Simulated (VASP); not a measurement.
These are HSE06 screened hybrid, VASP's PBE PAW potentials (set 64) (plane waves; VASP 6.6.1) values and carry that method's errors.

A VASP calculation is set up with these files.

**INCAR**
```
SYSTEM = Ga32As31Se
PREC = Normal
ENCUT = 400
EDIFF = 1E-5
NELM = 50
ALGO = Normal
LREAL = Auto
LASPH = .TRUE.
ISMEAR = 0
SIGMA = 0.05
GGA = PE
LMAXMIX = 4
LWAVE = .FALSE.
LCHARG = .FALSE.
NELMIN = 4
ISYM = 0
NELECT = 258.0
HFSCREEN = 0.2
AEXX = 0.25
LHFCALC = .TRUE.
PRECFOCK = Fast
ISIF = 0
```

**POSCAR**
```
Ga32As31Se
1
   11.5222104212     0.0000000000     0.0000000000
    0.0000000000    11.5222104212     0.0000000000
    0.0000000000     0.0000000000    11.5222104212
Ga As Se
32 31 1
Direct
  0.4995024669   0.9994050784   0.9998341733
  0.7499017818   0.2498685704   0.9992447267
  0.7499954566   0.9989077611   0.2500191976
  0.9999999651   0.9999480848   0.0000335654
  0.2496539697   0.2495963757   0.9998924043
  0.4998111058   0.4997760126   0.9993380188
  0.7504898914   0.7505484409   0.9996692556
  0.2491961401   0.9991506585   0.2494493560
  0.4949512726   0.2448347061   0.2456381878
  0.7548601597   0.5047940422   0.2452675566
  0.5000017535   0.9987445897   0.5003943049
  0.7552969540   0.2448036844   0.5055610594
  0.7506144050   0.9990998217   0.7509986106
  0.0005502749   0.5005237458   0.9997153725
  0.2499558600   0.7499791978   0.0000375207
  0.0010586623   0.2499161312   0.2501029470
  0.2491089711   0.4999290431   0.2499856872
  0.4999158164   0.7508911064   0.2502176608
  0.0006427082   0.9991299224   0.5006112724
  0.2487139286   0.2498268619   0.5002486550
  0.4947429880   0.5049102259   0.5056627497
  0.7500807913   0.7511159763   0.5000942047
  0.2499801807   0.9998912830   0.7501284938
  0.4999967803   0.2496945556   0.7514629521
  0.7500646749   0.5000811422   0.7513286093
  0.0006276038   0.7505397697   0.2495385830
  0.0012328830   0.5001200359   0.5001093448
  0.2494086476   0.7505523911   0.5005301366
  0.0007637479   0.2494586410   0.7511413815
  0.2491236802   0.5005639260   0.7510313457
  0.4994365964   0.7506982617   0.7511221623
  0.0000472135   0.7500571628   0.7500676973
  0.6257290992   0.1246144417   0.1248836524
  0.8753760856   0.3740729751   0.1246971453
  0.8755294206   0.1244119126   0.3742585287
  0.1250613800   0.1249058894   0.1249931702
  0.3747209303   0.3756209029   0.1249534583
  0.6240880780   0.6253434637   0.1246890146
  0.8751116485   0.8748968043   0.1250040863
  0.3743263351   0.1242099810   0.3762042091
  0.8754458676   0.6254265996   0.3758822908
  0.6242241517   0.1242922800   0.6258210270
  0.8756977093   0.3758671939   0.6258136927
  0.8749886239   0.1248674800   0.8751703312
  0.1249604391   0.6250038319   0.1250338876
  0.3749525569   0.8749474622   0.1250630975
  0.1249974876   0.3750348509   0.3749798579
  0.3745148253   0.6253469560   0.3743781957
  0.6250179456   0.8749154881   0.3750351381
  0.1247572213   0.1247249343   0.6253271307
  0.3742381228   0.3739283466   0.6260252277
  0.6258351761   0.6256070945   0.6258123472
  0.8750669368   0.8750325706   0.6251868322
  0.3748204648   0.1247624863   0.8754275114
  0.6249844017   0.3749752677   0.8753462118
  0.8751941605   0.6251493496   0.8753287053
  0.1249748698   0.8748871139   0.3751452280
  0.1251205769   0.6251406451   0.6252001472
  0.3748187611   0.8747297801   0.6253145839
  0.1250496991   0.3749948952   0.8755031901
  0.3749230528   0.6249617524   0.8752070672
  0.6249908961   0.8750073790   0.8754116217
  0.1249890051   0.8749852279   0.8750726208
  0.6249817394   0.3751264375   0.3756355982
```

KPOINTS:
```
Automatic mesh
0
Gamma
1 1 1
0 0 0
```

POTCAR, in this order: Ga As Se (PBE.64 set). Program: vasp_gam. Read from the step before: WAVECAR.

What VASP printed:

**OSZICAR**
```
       N       E                     dE             d eps       ncg     rms          rms(c)
DAV:   1    -0.308472575843E+03   -0.30847E+03   -0.21954E+01   324   0.125E+01    0.136E+01
DAV:   2    -0.308594077555E+03   -0.12150E+00   -0.52527E-01   358   0.110E+00    0.901E+00
DAV:   3    -0.308541719293E+03    0.52358E-01   -0.29492E-02   360   0.302E-01    0.527E+00
DAV:   4    -0.308522178797E+03    0.19540E-01   -0.14166E-02   368   0.195E-01    0.299E+00
DAV:   5    -0.308516102638E+03    0.60762E-02   -0.43179E-03   376   0.104E-01    0.168E+00
DAV:   6    -0.308514011557E+03    0.20911E-02   -0.92418E-04   368   0.545E-02    0.936E-01
DAV:   7    -0.308513284405E+03    0.72715E-03   -0.28249E-04   358   0.330E-02    0.516E-01
DAV:   8    -0.308513053321E+03    0.23108E-03   -0.10660E-04   342   0.206E-02    0.281E-01
DAV:   9    -0.308512987967E+03    0.65353E-04   -0.34073E-05   278   0.120E-02    0.151E-01
DAV:  10    -0.308512973506E+03    0.14461E-04   -0.11883E-05   182   0.753E-03    0.827E-02
DAV:  11    -0.308512973207E+03    0.29907E-06   -0.48620E-06   184   0.462E-03
   1 F= -.30851297E+03 E0= -.30851297E+03  d E =-.655279E-16
```

### OUTCAR
```
------------------------ aborting loop because EDIFF is reached ----------------------------------------
  volume of cell :     1529.70
      direct lattice vectors                 reciprocal lattice vectors
    11.522210421  0.000000000  0.000000000     0.086788903  0.000000000  0.000000000
     0.000000000 11.522210421  0.000000000     0.000000000  0.086788903  0.000000000
     0.000000000  0.000000000 11.522210421     0.000000000  0.000000000  0.086788903
  FREE ENERGIE OF THE ION-ELECTRON SYSTEM (eV)
  ---------------------------------------------------
  free  energy   TOTEN  =      -308.5129732073 eV

  energy  without entropy=     -308.5129732073  energy(sigma->0) =     -308.51297321

  exchange ACFDT corr.  =         0.00000000  see jH, gK, PRB 81, 115126
```
(Selected blocks of OUTCAR.)

### OUTCAR
```
 val. band max:        2.6491225558   @ k =   0.0000   0.0000   0.0000

 cond. band min:       3.3715696093   @ k =   0.0000   0.0000   0.0000


 Fermi energy:         2.9393636565

 k-point     1 :       0.0000    0.0000    0.0000
  band No.  band energies     occupation
      1     -12.8140      2.00000
      2     -11.5537      2.00000
      3     -10.7469      2.00000
      4     -10.7450      2.00000
      5     -10.7432      2.00000
      6     -10.7366      2.00000
      7     -10.7359      2.00000
      8     -10.5448      2.00000
      9     -10.0806      2.00000
     10     -10.0765      2.00000
     11     -10.0760      2.00000
     12     -10.0609      2.00000
     13     -10.0570      2.00000
     14     -10.0562      2.00000
     15     -10.0558      2.00000
     16     -10.0550      2.00000
     17     -10.0539      2.00000
     18     -10.0530      2.00000
     19     -10.0526      2.00000
     20      -9.9504      2.00000
     21      -9.9487      2.00000
     22      -9.9479      2.00000
     23      -9.9468      2.00000
     24      -9.4855      2.00000
     25      -9.2283      2.00000
     26      -9.2268      2.00000
     27      -9.1796      2.00000
     28      -9.1775      2.00000
     29      -9.1767      2.00000
     30      -9.1670      2.00000
     31      -9.1653      2.00000
     32      -9.1646      2.00000
     33      -5.2844      2.00000
     34      -5.2838      2.00000
     35      -5.2825      2.00000
     36      -5.0838      2.00000
     37      -5.0834      2.00000
     38      -5.0825      2.00000
     39      -5.0714      2.00000
     40      -5.0328      2.00000
     41      -5.0309      2.00000
     42      -5.0291      2.00000
     43      -5.0090      2.00000
     44      -5.0076      2.00000
     45      -5.0070      2.00000
     46      -4.2076      2.00000
     47      -4.0936      2.00000
     48      -4.0923      2.00000
     49      -4.0910      2.00000
     50      -4.0226      2.00000
     51      -4.0222      2.00000
...
```

The cell is charged, with a uniform compensating background. The supercell is sampled at Γ alone, which is coarse: total energies, pressure and levels can be off, energies of defects by several tenths of an eV.

The cell is a supercell with a defect, built from GaAs (zinc blende): Se_As, charge -1. Two electrons fill band 129, above the host's 128 valence bands (top at 1.84 eV). Se on an As site is a shallow donor, and here it keeps its four Ga neighbours at nearly equal distances, so band 129 is best read as the host's conduction-band edge, not as a deep level of the defect. The printed "val. band max" is this band, so its distance to "cond. band min" is not the band gap of GaAs. The cell's shape comes from a PBE relaxation. The run is not spin-polarised, so no state with unpaired spins was tried.
